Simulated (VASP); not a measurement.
# PaC2 (I4/mmm) in VASP: notebook

Runs on PaC2. Level: PBEsol. Tasks: single point.

Program: VASP 6.6.1. These are calculated values, not measurements. Logs are shortened: lines on timing, memory, paths and dates and some standing lists are left out, and cuts for length are marked.

**1. The cell of the first run**

It takes space group I4/mmm (No. 139, tetragonal). The conventional cell has a = 3.839 Å, b = 3.839 Å, c = 6.297 Å, α = 90.00°, β = 90.00°, γ = 90.00°. Within 3.4 Å of Pa (site symmetry 4/mmm) lie 10 C at 2.56 to 2.78 Å. C (site symmetry 4mm) has 1 C at 1.18 Å within 1.6 Å.

**2. Single point, PBEsol, collinear spin**

Input file INCAR:

```
  PREC = Accurate
  ENCUT = 520
  EDIFF = 1E-6
  ISMEAR = 0
  SIGMA = 0.05
  LREAL = False
  LASPH = True
  NELM = 150
  ALGO = Normal
  ISIF = 2
  LWAVE = False
  LCHARG = False
  ISPIN = 2
  MAGMOM = 2 0 0
  LORBIT = 11
  LMAXMIX = 6
  GGA = PS
  NBANDS = 22
```

Input file KPOINTS:

```
Automatic mesh
0
Gamma
  8 8 8
```

Input file POSCAR:

```
PaC2
1.0
   -1.9197097335      1.9197097335      3.1485213624
    1.9197097335     -1.9197097335      3.1485213624
    1.9197097335      1.9197097335     -3.1485213624
Pa C
1 2
Direct
    0.0000000000      0.0000000000      0.0000000000
    0.4060000000      0.4060000000      0.0000000000
    0.5940000000      0.5940000000      0.0000000000
```

Potentials or basis: VASP PAW PBE potentials, release 64 (Pa, C).

Launch:

```console
$ cat potpaw_PBE.64/Pa/POTCAR potpaw_PBE.64/C/POTCAR > POTCAR
$ mpirun -np 1 vasp_std > vasp.out
```

OUTCAR:

```text
PREC = Accurate
   ENCUT = 520
   EDIFF = 1E-6
   ISMEAR = 0
   LREAL = False
   LASPH = True
   NELM = 150
   ISIF = 2
   ISPIN = 2
   LORBIT = 11
   GGA = PS

 ion  position               nearest neighbor table
   1  0.000  0.000  0.000-   2 2.56   3 2.56   3 2.78   2 2.78   3 2.78   3 2.78   3 2.78   2 2.78
                             2 2.78   2 2.78
   2  0.406  0.406  0.000-   3 1.18   1 2.56   1 2.78   1 2.78   1 2.78   1 2.78
   3  0.594  0.594  0.000-   2 1.18   1 2.56   1 2.78   1 2.78   1 2.78   1 2.78

  LATTYP: Found a body centered tetragonal cell.
 ALAT       =     3.8394194670
 C/A-ratio  =     1.6401028278

  Lattice vectors:

 A1 = (  -1.9197097335,   1.9197097335,   3.1485213624)
 A2 = (   1.9197097335,  -1.9197097335,   3.1485213624)
 A3 = (   1.9197097335,   1.9197097335,  -3.1485213624)

Analysis of symmetry for initial positions (statically):
=====================================================================
 Subroutine PRICEL returns:
 Original cell was already a primitive cell.

 Routine SETGRP: Setting up the symmetry group for a
 body centered tetragonal supercell.

 Subroutine GETGRP returns: Found 16 space group operations
 (whereof 16 operations were pure point group operations)
 out of a pool of 16 trial point group operations.

The static configuration has the point symmetry D_4h.

Analysis of symmetry for dynamics (positions and initial velocities):
=====================================================================
 Subroutine PRICEL returns:
 Original cell was already a primitive cell.

 Routine SETGRP: Setting up the symmetry group for a
 body centered tetragonal supercell.

 Subroutine GETGRP returns: Found 16 space group operations
 (whereof 16 operations were pure point group operations)
 out of a pool of 16 trial point group operations.

The dynamic configuration has the point symmetry D_4h.

Analysis of structural, dynamic, and magnetic symmetry:
=====================================================================
 Subroutine PRICEL returns:
 Original cell was already a primitive cell.

 Routine SETGRP: Setting up the symmetry group for a
 body centered tetragonal supercell.

 Subroutine GETGRP returns: Found 16 space group operations
 (whereof 16 operations were pure point group operations)
 out of a pool of 16 trial point group operations.

The overall configuration has the point symmetry D_4h.

 Subroutine INISYM returns: Found 16 space group operations
 (whereof 16 operations are pure point group operations),
 and found     1 'primitive' translations

[... 121 lines left out ...]
   GGA     = PS    functional components
   LHFCALC =     F    Hartree Fock is set to
   AEXX    =    0.0000 exact exchange contribution
   IVDW    =     0    specifies the selected vdW correction
   LEPSILON=     F    determine dielectric tensor
   LRPA    =     F    only Hartree local field effects (RPA)
 spin polarized calculation
 Gauss-broadening in eV      SIGMA  =   0.05
  energy-cutoff  :      520.00
  volume of cell :       46.41
 maximum number of plane-waves:      1276
   NGX = 15   NGY = 15   NGZ = 15

 number of electron      20.9999999 magnetization       0.4673935

 Free energy of the ion-electron system (eV)
  ---------------------------------------------------
  ext. energy  EPLUGINS =         0.00000000
  ---------------------------------------------------
  free energy    TOTEN  =       -28.79413645 eV

  energy without entropy =      -28.78923021  energy(sigma->0) =      -28.79168333

 E-fermi :   8.7043     XC(G=0): -11.3345

 val. band max:        8.6994975795   @ k =  -0.1250   0.5000   0.1250
 cond. band min:       8.7054359761   @ k =   0.2500   0.2500   0.0000
 fundamental gap:      0.0059383966
 Fermi energy:         8.7042862908

 spin component 1

 k-point     1 :       0.0000    0.0000    0.0000
  band No.  band energies     occupation
      1     -33.7570      1.00000
      2      -9.9193      1.00000
      3      -9.9193      1.00000
      4      -9.7098      1.00000
      5      -7.4676      1.00000
      6       2.7269      1.00000
[... 589 lines left out ...]
     21      15.2593      0.00000
     22      15.4875      0.00000

 [... further k-points ...]

 spin component 2

 k-point     1 :       0.0000    0.0000    0.0000
  band No.  band energies     occupation
      1     -33.5644      1.00000
      2      -9.7601      1.00000
      3      -9.7601      1.00000
      4      -9.5455      1.00000
      5      -7.4451      1.00000
      6       2.7874      1.00000
[... 589 lines left out ...]
     21      15.3751      0.00000
     22      15.5918      0.00000

 [... further k-points ...]

------------------------ aborting loop because EDIFF is reached ----------------------------------------

  FORCE on cell =-STRESS in cart. coord.  units (eV):
  Direction    XX          YY          ZZ          XY          YZ          ZX
  --------------------------------------------------------------------------------------
  -------------------------------------------------------------------------------------
  Total       -5.9636221     -5.9636221      7.6189543      0.0000000      0.0000000      0.0000000
  in kB     -205.8651943   -205.8651943    263.0075301      0.0000000      0.0000000      0.0000000
  external PRESSURE =     -49.5742862 kB  Pullay stress =       0.0000000 kB

 VOLUME and BASIS-vectors are now :
 -----------------------------------------------------------------------------
  energy-cutoff  :      520.00
  volume of cell :       46.41
      direct lattice vectors                 reciprocal lattice vectors
    -1.919709733  1.919709733  3.148521362     0.000000000  0.260456043  0.158804703
     1.919709733 -1.919709733  3.148521362     0.260456043  0.000000000  0.158804703
     1.919709733  1.919709733 -3.148521362     0.260456043  0.260456043  0.000000000

 POSITION                                       TOTAL-FORCE (eV/Angst)
 -----------------------------------------------------------------------------------
      0.00000      0.00000      0.00000        -0.000000     -0.000000      0.000000
      0.00000      0.00000      2.55660         0.000000      0.000000    -12.777508
      0.00000      0.00000      3.74044        -0.000000     -0.000000     12.777508
 -----------------------------------------------------------------------------------
    total drift:                               -0.000000     -0.000000      0.000000

  FREE ENERGIE OF THE ION-ELECTRON SYSTEM (eV)
  ---------------------------------------------------
  free  energy   TOTEN  =       -28.7941364495 eV

  energy  without entropy=      -28.7892302092  energy(sigma->0) =      -28.79168333

 total charge

# of ion       s       p       d       f       tot
--------------------------------------------------
    1        2.110   5.918   1.067   1.336  10.431
    2        0.930   1.721   0.000   0.000   2.651
    3        0.930   1.721   0.000   0.000   2.651
--------------------------------------------------
tot          3.970   9.360   1.067   1.336  15.732

 magnetization (x)

# of ion       s       p       d       f       tot
--------------------------------------------------
    1        0.003   0.007   0.036   0.312   0.357
    2       -0.001   0.007   0.000   0.000   0.005
    3       -0.001   0.007   0.000   0.000   0.005
--------------------------------------------------
tot          0.001   0.020   0.036   0.312   0.368
```

stdout:

```text
POSCAR found type information on POSCAR PaC
 POSCAR found :  2 types and       3 ions
 scaLAPACK will be used
 -----------------------------------------------------------------------------
|                                                                             |
|                                                                             |
|     You enforced a specific xc type in the INCAR file but a different       |
|     I HOPE YOU KNOW WHAT YOU ARE DOING!                                     |
|                                                                             |
 -----------------------------------------------------------------------------

 LDA part: xc-table for (Slater+PW92), standard interpolation
 POSCAR, INCAR and KPOINTS ok, starting setup
 FFT: planning ... GRIDC
 FFT: planning ... GRID_SOFT
 FFT: planning ... GRID
 WAVECAR not read
 entering main loop
```

It took 2.2 min on 1 thread of Intel Xeon Platinum 8259CL at 2.50GHz (Skylake/Cascade Lake), shared host; peak memory 0.28 GiB.

Results:

```yaml
Free_energy: -28.7941 eV
Pressure: -5.0 GPa
Largest_force: 12.778 eV/Å
Net_moment: 0.47 μB per cell
Site_moments: Pa +0.36; C +0.01 μB
Valence_electrons_inside_the_program's_atomic_spheres: Pa 10.43; C 2.65
```

Forces in eV/Å, atoms in the order of the input:
```
Pa    0.000   0.000   0.000
C     0.000   0.000 -12.778
C     0.000   0.000  12.778
```

Levels at points of the mesh, in eV from the Fermi level:
Spin up:
```tsv
k point	band 7	band 8	band 9	band 10	band 11	band 12	band 13	band 14	band 15	band 16
(0.00, 0.00, 0.00)	-5.27	-4.49	-4.49	-0.69	-0.69	-0.40	0.05	0.98	1.12	1.12
(0.50, 0.00, 0.00)	-6.08	-5.78	-2.82	-0.40	-0.10	0.17	0.85	0.96	1.11	1.32
(0.50, 0.50, 0.00)	-4.40	-4.40	-4.16	-3.09	0.36	0.47	0.51	0.80	1.04	1.50
(0.50, 0.50, 0.50)	-4.53	-4.53	-3.53	-1.86	0.60	0.62	0.73	0.73	0.81	1.49
```
Spin down:
| k point | band 6 | band 7 | band 8 | band 9 | band 10 | band 11 | band 12 | band 13 | band 14 | band 15 |
| --- | --- | --- | --- | --- | --- | --- | --- | --- | --- | --- |
| (0.00, 0.00, 0.00) | -5.92 | -5.21 | -4.44 | -4.44 | -0.57 | -0.57 | -0.25 | 0.17 | 1.25 | 1.32 |
| (0.50, 0.00, 0.00) | -7.35 | -6.02 | -5.72 | -2.77 | -0.27 | 0.10 | 0.36 | 1.02 | 1.11 | 1.33 |
| (0.50, 0.50, 0.00) | -5.18 | -4.36 | -4.34 | -4.11 | -2.98 | 0.56 | 0.63 | 0.70 | 1.03 | 1.17 |
| (0.50, 0.50, 0.50) | -5.33 | -4.47 | -4.47 | -3.49 | -1.72 | 0.80 | 0.87 | 0.90 | 0.90 | 0.94 |

Caveat: the stress differs along the axes, from -21 to 26 GPa; a moment this small can come from the mesh or the smearing; the PAW data sets were made with another functional, which shifts forces and pressure a little; spin-orbit coupling is left out, which moves the levels of the heavy elements.

**3. Single point, PBEsol, collinear spin**

This run uses another cell than the first one, of 12.93 Å³/atom.

Input file INCAR:

```
SYSTEM = PaC2
PREC = Accurate
ENCUT = 520
EDIFF = 1E-6
ISMEAR = 0
SIGMA = 0.05
LREAL = .FALSE.
LASPH = .TRUE.
NELM = 150
ALGO = Normal
ISIF = 2
LWAVE = .FALSE.
LCHARG = .TRUE.
ISPIN = 2
MAGMOM = 0.05 0 0
LORBIT = 11
LMAXMIX = 6
GGA = PS
LELF = .TRUE.
LVHAR = .TRUE.
NBANDS = 22
```

Input file KPOINTS:

```
Automatic mesh
0
G
  12 12 12
  0 0 0
```

Input file POSCAR:

```
PaC2
1.0
   -1.7859522113      1.7859522113      3.0395926112
    1.7859522113     -1.7859522113      3.0395926112
    1.7859522113      1.7859522113     -3.0395926112
Pa C
1 2
Direct
    0.0000000000      0.0000000000      0.0000000000
    0.3878385200      0.3878385200      0.0000000000
    0.6121614800      0.6121614800      0.0000000000
```

Potentials or basis: VASP PAW PBE potentials, release 64 (Pa, C).

Launch:

```console
$ cat potpaw_PBE.64/Pa/POTCAR potpaw_PBE.64/C/POTCAR > POTCAR
$ mpirun -np 1 vasp_std > vasp.out
```

OUTCAR:

```text
SYSTEM = PaC2
   PREC = Accurate
   ENCUT = 520
   EDIFF = 1E-6
   ISMEAR = 0
   LREAL = .FALSE.
   LASPH = .TRUE.
   NELM = 150
   ISIF = 2
   ISPIN = 2
   LORBIT = 11
   GGA = PS

 ion  position               nearest neighbor table
   1  0.000  0.000  0.000-   2 2.36   3 2.36   3 2.62   2 2.62   3 2.62   2 2.62   3 2.62   2 2.62
                             2 2.62   3 2.62
   2  0.388  0.388  0.000-   3 1.36   1 2.36   1 2.62   1 2.62   1 2.62   1 2.62
   3  0.612  0.612  0.000-   2 1.36   1 2.36   1 2.62   1 2.62   1 2.62   1 2.62

  LATTYP: Found a body centered tetragonal cell.
 ALAT       =     3.5719044226
 C/A-ratio  =     1.7019450980

  Lattice vectors:

 A1 = (  -1.7859522113,   1.7859522113,   3.0395926112)
 A2 = (   1.7859522113,  -1.7859522113,   3.0395926112)
 A3 = (   1.7859522113,   1.7859522113,  -3.0395926112)

Analysis of symmetry for initial positions (statically):
[... 1403 lines left out ...]
     22      19.4016      0.00000

 [... further k-points ...]

------------------------ aborting loop because EDIFF is reached ----------------------------------------

  FORCE on cell =-STRESS in cart. coord.  units (eV):
  Direction    XX          YY          ZZ          XY          YZ          ZX
  --------------------------------------------------------------------------------------
  -------------------------------------------------------------------------------------
  Total       -0.0253661     -0.0253661      0.1827299      0.0000000      0.0000000     -0.0000000
  in kB       -1.0479715     -1.0479715      7.5492715      0.0000000      0.0000000     -0.0000000
  external PRESSURE =       1.8177762 kB  Pullay stress =       0.0000000 kB

 VOLUME and BASIS-vectors are now :
 -----------------------------------------------------------------------------
  energy-cutoff  :      520.00
  volume of cell :       38.78
      direct lattice vectors                 reciprocal lattice vectors
    -1.785952211  1.785952211  3.039592611     0.000000000  0.279962698  0.164495728
     1.785952211 -1.785952211  3.039592611     0.279962698  0.000000000  0.164495728
     1.785952211  1.785952211 -3.039592611     0.279962698  0.279962698  0.000000000

 POSITION                                       TOTAL-FORCE (eV/Angst)
 -----------------------------------------------------------------------------------
      0.00000      0.00000      0.00000        -0.000000     -0.000000     -0.000000
      0.00000      0.00000      2.35774         0.000000      0.000000     -0.109482
      0.00000      0.00000      3.72144        -0.000000     -0.000000      0.109482
 -----------------------------------------------------------------------------------
    total drift:                                0.000000      0.000000      0.000000

  FREE ENERGIE OF THE ION-ELECTRON SYSTEM (eV)
  ---------------------------------------------------
  free  energy   TOTEN  =       -30.4143674069 eV

  energy  without entropy=      -30.4107831556  energy(sigma->0) =      -30.41257528

 total charge

# of ion       s       p       d       f       tot
--------------------------------------------------
    1        2.151   6.023   1.343   1.362  10.879
    2        0.899   1.589   0.000   0.000   2.487
    3        0.899   1.589   0.000   0.000   2.487
--------------------------------------------------
tot          3.948   9.201   1.343   1.362  15.854

 magnetization (x)

# of ion       s       p       d       f       tot
--------------------------------------------------
    1        0.000  -0.000   0.000   0.000   0.000
    2       -0.000  -0.000   0.000   0.000  -0.000
    3       -0.000  -0.000   0.000   0.000  -0.000
--------------------------------------------------
tot          0.000  -0.000   0.000   0.000   0.000
```

OSZICAR:

```text
N       E                     dE             d eps       ncg     rms          rms(c)
DAV:   1     0.160673849790E+03    0.16067E+03   -0.88284E+03 14448   0.993E+02
DAV:   2    -0.126329723730E+02   -0.17331E+03   -0.15412E+03 15286   0.244E+02
DAV:   3    -0.318604870898E+02   -0.19228E+02   -0.18519E+02 17580   0.882E+01
DAV:   4    -0.330831530721E+02   -0.12227E+01   -0.12178E+01 23046   0.210E+01
DAV:   5    -0.331032088663E+02   -0.20056E-01   -0.20040E-01 19346   0.205E+00    0.481E+01
DAV:   6    -0.307587722136E+02    0.23444E+01   -0.11249E+01 21670   0.228E+01    0.353E+01
DAV:   7    -0.305103185554E+02    0.24845E+00   -0.26729E+00 21014   0.150E+01    0.231E+01
DAV:   8    -0.304266367280E+02    0.83682E-01   -0.41563E-01 22888   0.477E+00    0.425E+00
DAV:   9    -0.304143989583E+02    0.12238E-01   -0.53240E-02 17148   0.145E+00    0.192E+00
DAV:  10    -0.304143984904E+02    0.46787E-06   -0.50058E-03 22844   0.449E-01    0.549E-01
DAV:  11    -0.304144390716E+02   -0.40581E-04   -0.31506E-04 18370   0.118E-01    0.321E-01
DAV:  12    -0.304143715876E+02    0.67484E-04   -0.17772E-04 19856   0.802E-02    0.427E-02
DAV:  13    -0.304143682004E+02    0.33871E-05   -0.14023E-05 19306   0.257E-02    0.221E-02
DAV:  14    -0.304143674069E+02    0.79359E-06   -0.10175E-06 13926   0.841E-03
   1 F= -.30414367E+02 E0= -.30412575E+02  d E =-.358425E-02  mag=     0.0001
```

stdout:

```text
POSCAR found type information on POSCAR PaC
 POSCAR found :  2 types and       3 ions
 scaLAPACK will be used
 -----------------------------------------------------------------------------
|                                                                             |
|                                                                             |
|     You enforced a specific xc type in the INCAR file but a different       |
|     I HOPE YOU KNOW WHAT YOU ARE DOING!                                     |
|                                                                             |
 -----------------------------------------------------------------------------

 LDA part: xc-table for (Slater+PW92), standard interpolation
 POSCAR, INCAR and KPOINTS ok, starting setup
 FFT: planning ... GRIDC
 FFT: planning ... GRID_SOFT
 FFT: planning ... GRID
 WAVECAR not read
 entering main loop
```

Wall time 6 min (1 thread of Intel Xeon Platinum 8259CL at 2.50GHz (Skylake/Cascade Lake), shared host); peak memory 0.37 GiB.

What came out:

```
Free energy                                           : -30.4144 eV
Pressure                                              : 0.2 GPa
Largest force                                         : 0.109 eV/Å
Net moment                                            : 0.00 μB per cell
Valence electrons inside the program's atomic spheres : Pa 10.88; C 2.49
```

Forces in eV/Å, atoms in the order of the input:
```
Pa   0.000  0.000  0.000
C    0.000  0.000 -0.109
C    0.000  0.000  0.109
```

Caveat: the PAW data sets were made with another functional, which shifts forces and pressure a little; spin-orbit coupling is left out, which moves the levels of the heavy elements.
